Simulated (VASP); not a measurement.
Given:

```xyz
64
Lattice="7.1466 0.0000 0.0000 0.0000 7.1466 0.0000 0.0000 0.0000 7.1466" Properties=species:S:1:pos:R:3 pbc="T T T"
C      3.5733     0.0000     0.0000
C      4.4666     0.8933     0.8933
C      5.3599     1.7866     0.0000
C      6.2532     2.6800     0.8933
C      5.3599     0.0000     1.7866
C      6.2532     0.8933     2.6800
C      0.0000     0.0000     0.0000
C      0.8933     0.8933     0.8933
C      1.7866     1.7866     0.0000
C      2.7073     2.6848     0.8591
C      3.5733     3.5733     0.0000
C      4.4883     4.4181     0.8946
C      5.3599     5.3599     0.0000
C      6.2532     6.2532     0.8933
C      1.7866     0.0000     1.7866
C      2.7141     0.9039     2.6755
C      3.5936     1.8359     1.8003
C      4.4183     2.6439     2.6945
C      5.3103     3.5304     1.7935
C      6.2702     4.5014     2.6554
C      3.5733     0.0000     3.5733
C      4.5162     0.8533     4.4963
C      5.3173     1.7648     3.5318
C      6.2942     2.7022     4.4951
C      5.3599     0.0000     5.3599
C      6.2532     0.8933     6.2532
C      0.0000     3.5733     0.0000
C      0.8933     4.4666     0.8933
C      1.7866     5.3599     0.0000
C      2.6800     6.2532     0.8933
C      0.0000     1.7866     1.7866
C      0.9001     2.6810     2.6806
C      1.7826     3.5777     1.7943
C      2.6334     4.4364     2.6562
C      3.5882     5.4078     1.8083
C      4.4857     6.2510     2.6938
C      0.0000     0.0000     3.5733
C      0.8933     0.8933     4.4666
C      1.7388     1.7477     3.5478
C      2.7155     2.6309     4.4290
C      4.4952     4.4367     4.4608
C      5.3924     5.3553     3.5838
C      6.2532     6.2532     4.4666
C      1.7866     0.0000     5.3599
C      2.6800     0.8933     6.2532
C      3.6136     1.7886     5.4037
C      4.4652     2.6482     6.2206
C      5.3405     3.5471     5.3500
C      6.2532     4.4666     6.2532
C      0.0000     5.3599     1.7866
C      0.8933     6.2532     2.6800
C      0.0000     3.5733     3.5733
C      0.8450     4.5086     4.4411
C      1.7584     5.3474     3.5667
C      2.6487     6.2364     4.4929
C      0.0000     1.7866     5.3599
C      0.8933     2.6800     6.2532
C      1.7414     3.5526     5.3146
C      2.7214     4.4701     6.2554
C      3.6109     5.4007     5.3551
C      4.4666     6.2532     6.2532
C      0.0000     5.3599     5.3599
C      0.8933     6.2532     6.2532
Si     3.5523     3.5773     3.5346
```
Cell charge +2.

The numbers are results of PBE GGA, VASP's PBE PAW potentials (set 64) (plane waves; VASP 6.6.1), not measurements. Numerical set-up: PREC = Normal, LREAL = Auto, ISYM = 0, NELECT = 254.0, EDIFF = 1E-5, 400 eV cut-off, 1×1×1 Γ-centred mesh, Gaussian smearing of 0.050 eV, potentials C Si.

The cell is charged, with a uniform compensating background. The supercell is sampled at Γ alone, which is coarse: total energies, pressure and levels can be off, energies of defects by several tenths of an eV.

The ions are relaxed. Predict the relaxed structure.

```xyz
64
Lattice="7.1466 0.0000 0.0000 0.0000 7.1466 0.0000 0.0000 0.0000 7.1466" Properties=species:S:1:pos:R:3 pbc="T T T"
C      3.5632     0.0062     0.0069
C      4.4803     0.8657     0.8665
C      5.3558     1.7885     0.0013
C      6.2786     2.6639     0.8663
C      5.3554     0.0006     1.7897
C      6.2784     0.8657     2.6650
C      7.1405     0.0037     0.0045
C      0.9031     0.8822     0.8829
C      1.7780     1.7881     0.0083
C      2.6858     2.6709     0.8784
C      3.5663     3.5777     0.0054
C      4.4733     4.4583     0.8785
C      5.3562     5.3661     0.0084
C      6.2619     6.2408     0.8830
C      1.7778     0.0078     1.7887
C      2.6860     0.8776     2.6715
C      3.5737     1.7695     1.7700
C      4.5844     2.5594     2.5601
C      5.3749     3.5707     1.7699
C      6.2665     4.4583     2.6716
C      3.5663     0.0043     3.5786
C      4.4733     0.8778     4.4593
C      5.3746     1.7696     3.5714
C      6.2665     2.6710     4.4591
C      5.3563     0.0075     5.3670
C      6.2621     0.8819     6.2417
C      7.1380     3.5814     0.0065
C      0.8833     4.4539     0.8645
C      1.7771     5.3670     7.1465
C      2.6902     6.2609     0.8645
C      7.1436     1.7888     1.7894
C      0.8939     2.6723     2.6727
C      1.7463     3.5917     1.7601
C      2.5820     4.5616     2.5561
C      3.5526     5.3976     1.7602
C      4.4717     6.2502     2.6729
C      7.1382     0.0061     3.5822
C      0.8836     0.8639     4.4543
C      1.7466     1.7599     3.5920
C      2.5827     2.5556     4.5625
C      4.5882     4.5614     4.5623
C      5.3844     5.3975     3.5925
C      6.2804     6.2606     4.4545
C      1.7776     7.1463     5.3675
C      2.6906     0.8638     6.2616
C      3.5530     1.7596     5.3986
C      4.4721     2.6720     6.2510
C      5.3844     3.5915     5.3984
C      6.2805     4.4537     6.2612
C      7.1365     5.3662     1.7888
C      0.8876     6.2568     2.6677
C      7.1398     3.5778     3.5787
C      0.8959     4.4577     4.4581
C      1.7531     5.3914     3.5715
C      2.6866     6.2483     4.4582
C      7.1368     1.7880     5.3668
C      0.8879     2.6671     6.2571
C      1.7532     3.5708     5.3919
C      2.6868     4.4574     6.2494
C      3.5734     5.3912     5.3920
C      4.4771     6.2562     6.2571
C      7.1450     5.3667     5.3675
C      0.9030     6.2414     6.2418
Si     3.5673     3.5772     3.5776
```
Cell charge +2.

How much energy does the relaxation gain?

The energy (σ→0) changes by -99.6 meV/atom, in 15 ionic steps.

The cell is a supercell with a defect, built from C (diamond): Si_C, charge +2. Si has as many valence electrons as C, so this charge leaves two holes at the top of the valence band rather than emptying a deep defect level, and their effect on the structure depends on the size of the cell. The run is not spin-polarised, so no state with unpaired spins was tried.
